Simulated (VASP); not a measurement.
TePd: single point with LDA+U

TePd:

```xyz
2
Lattice="4.0348 0.0000 0.0000 -2.0174 3.4942 0.0000 0.0000 0.0000 3.9377" Properties=species:S:1:pos:R:3 pbc="T T T"
Pd    0.0000    0.0000    0.0000
Te    2.0174    1.1647    1.9689
```

Measurements of this composition are mostly on another form, of space group No. 194.

| Item | Value |
| --- | --- |
| Program | VASP 6.6.1 |
| Task | single point |
| Functional | LDA |
| Potentials or basis | VASP PAW LDA potentials, release 64 (Pd, Te) |
| Cutoff | 520 eV |
| k mesh | 5 × 5 × 5 |
| Occupations | gaussian, width 0.05 eV |
| Spin | collinear spin, ferromagnetic start |
| Starting moments | [0.5, 0.0] μB |
| Fixed moment | 3 μB |
| Hubbard terms | Pd d U = 4 eV |
| Further INCAR settings | ALGO = Normal; EDIFF = 1e-07 |

```json
{
  "Pressure": "-7.9 GPa",
  "Net moment": "3.00 μB per cell",
  "Site moments": "Pd +1.27; Te +0.87 μB",
  "Valence electrons inside the program's atomic spheres": "Pd 9.28; Te 3.22"
}
```

Stress tensor (GPa, compression positive):
```
-7.36  0.00  0.00
 0.00 -7.36  0.00
 0.00  0.00 -8.91
```

Eigenvalues of the final occupation matrices:
```
    site  spin  trace               eigenvalues
site 1 d     1   4.84  0.96 0.96 0.96 0.98 0.98
site 1 d     2   3.86  0.64 0.64 0.84 0.84 0.90
```

Run time: 18 s on 1 thread of Intel(R) Xeon(R) Platinum 8375C CPU @ 2.90GHz (Ice Lake), with other jobs on the host, peak memory 0.16 GiB.

Caveat: the moment is held away from its start; the total moment is fixed, so each spin has its own Fermi level; the U is typed as a test and isn't derived for this compound. The state reached can hang on the start; a lower one may exist.
